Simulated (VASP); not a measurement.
All values below come from LDA (Ceperley-Alder, Perdew-Zunger), VASP's LDA PAW potentials (set 64) (plane waves; VASP).

VASP ran on this input.

**INCAR**
```
ALGO = Normal
EDIFF = 1E-7
ENCUT = 520
ISIF = 2
ISMEAR = -5
LASPH = .True.
LCHARG = .True.
LEFG = .True.
LORBIT = 11
LREAL = .False.
LWAVE = .False.
NEDOS = 601
NELM = 100
PREC = Accurate
SYSTEM = BeO
```

### POSCAR
```
BeO
1.0
  1.3334636296  -2.3096271512   0.0000000000
  1.3334636296   2.3096271512   0.0000000000
  0.0000000000   0.0000000000   4.3298637381
Be O
2 2
Direct
  0.6666670000   0.3333330000   0.5000607710
  0.3333330000   0.6666670000   0.0000607710
  0.6666670000   0.3333330000   0.8779392290
  0.3333330000   0.6666670000   0.3779392290
```

**KPOINTS**
```
kpoints
0
Gamma
11 11 6
0 0 0
```

POTCAR, in this order: Be O (LDA.64 set). Program: vasp_std.

Q: Predict the energy per atom (σ→0).

A: 
```
Property                        Value
---------------------  --------------
energy per atom (σ→0)  -7.865 eV/atom
```

OSZICAR:
```
...
DAV:   7    -0.315028521586E+02    0.82443E-01   -0.14568E-01  1776   0.366E+00    0.182E+00
DAV:   8    -0.314600314193E+02    0.42821E-01   -0.51424E-02  1652   0.245E+00    0.281E-01
DAV:   9    -0.314587832888E+02    0.12481E-02   -0.46834E-03  1920   0.673E-01    0.577E-02
DAV:  10    -0.314588317641E+02   -0.48475E-04   -0.79991E-05  1836   0.943E-02    0.101E-02
DAV:  11    -0.314588313099E+02    0.45416E-06   -0.26492E-06  1964   0.159E-02    0.400E-03
DAV:  12    -0.314588312216E+02    0.88309E-07   -0.11664E-06  1800   0.968E-03    0.512E-04
DAV:  13    -0.314588311984E+02    0.23241E-07   -0.16835E-08  1132   0.136E-03
   1 F= -.31458831E+02 E0= -.31458831E+02  d E =0.000000E+00
```

The compound is BeO in the wurtzite structure. It was relaxed first.
